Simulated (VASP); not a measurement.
AgBi, 2 atoms in the cell. The typed cell holds 2 atoms: a = 4.343 Å, b = 4.388 Å, c = 4.314 Å, α = 61.57°, β = 60.27°, γ = 60.45°. The cell was built by a generator and needn't be a form met in nature.

- Program: VASP 6.6.1
- Task: single point
- Functional: r2SCAN
- Potentials or basis: VASP PAW PBE potentials, release 64 (Ag, Bi_d)
- Cutoff: 520 eV
- k mesh: 5 × 5 × 5, shifted
- Occupations: fermi-dirac, width 0.1 eV
- Spin: no spin polarisation
- Dipole correction: no
- Further INCAR settings: ALGO = Normal; EDIFF = 1e-07

Potentials or basis: VASP PAW PBE potentials, release 64 (Ag, Bi_d).

Launch:

```bash
$ cat potpaw_PBE.64/Ag/POTCAR potpaw_PBE.64/Bi_d/POTCAR > POTCAR
$ cp INCAR.step1 INCAR
$ mpirun -np 1 vasp_std > vasp.out
$ cp INCAR.step2 INCAR
$ mpirun -np 1 vasp_std > vasp.out
```

Hardware: 1 thread of AMD EPYC 7R13 Processor (Zen 3) (shared host).

Problem. How long does it take, and how much memory?

Solution. It took 2.8 min on 1 thread of AMD EPYC 7R13 Processor (Zen 3), on a shared host, peak memory 0.21 GiB. Counts: scf iterations 11, k points 63.
